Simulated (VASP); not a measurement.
MnSi (B20) is relaxed at rising pressure, each step from the one before. Symmetry mostly holds the structure type, and other phases were not tried. The k-mesh is the same at every pressure.

Given:

```cif
data_Mn4Si4
_chemical_formula_sum 'Mn4 Si4'
_space_group_name_H-M_alt 'P 1'
_space_group_IT_number 1
_cell_length_a 4.42601
_cell_length_b 4.42601
_cell_length_c 4.42601
_cell_angle_alpha 90.000
_cell_angle_beta 90.000
_cell_angle_gamma 90.000
loop_
_space_group_symop_operation_xyz
  'x, y, z'
loop_
_atom_site_label
_atom_site_type_symbol
_atom_site_fract_x
_atom_site_fract_y
_atom_site_fract_z
_atom_site_occupancy
Mn1 Mn 0.86235 0.63765 0.36235 1
Mn2 Mn 0.36235 0.86235 0.63765 1
Mn3 Mn 0.13765 0.13765 0.13765 1
Mn4 Mn 0.63765 0.36235 0.86235 1
Si1 Si 0.15445 0.34555 0.65445 1
Si2 Si 0.65445 0.15445 0.34555 1
Si3 Si 0.84555 0.84555 0.84555 1
Si4 Si 0.34555 0.65445 0.15445 1
```
Starting moments (μB, in the order of the record's atoms Mn Mn Mn Mn Si Si Si Si): 0.6 0.6 0.6 0.6 0.0 0.0 0.0 0.0.

Calculation: LDA (Ceperley-Alder, Perdew-Zunger), VASP's LDA PAW potentials (set 64) (plane waves; VASP 6.6.1). Settings: 500 eV cut-off, 7×7×7 Γ-centred mesh, first-order Methfessel-Paxton smearing of 0.10 eV, potentials Mn_pv Si.

The moments were started parallel, and other spin orders were not tried in this run.

```tsv
P (GPa)	V (Å³/atom)	H − H(0) (eV/atom)	space group	gap on the mesh (eV)	k-mesh
0	10.84	0.000	P2_13	0.00	7×7×7
5	10.63	0.335	P2_13	0.00	7×7×7
10	10.43	0.664	P2_13	0.00	7×7×7
20	10.08	1.304	P2_13	0.00	7×7×7
30	9.80	1.925	P2_13	0.00	7×7×7
45	9.44	2.826	P2_13	0.00	7×7×7
```

Pressures at which the relaxation failed are left out.

The compound is MnSi in the B20 structure.
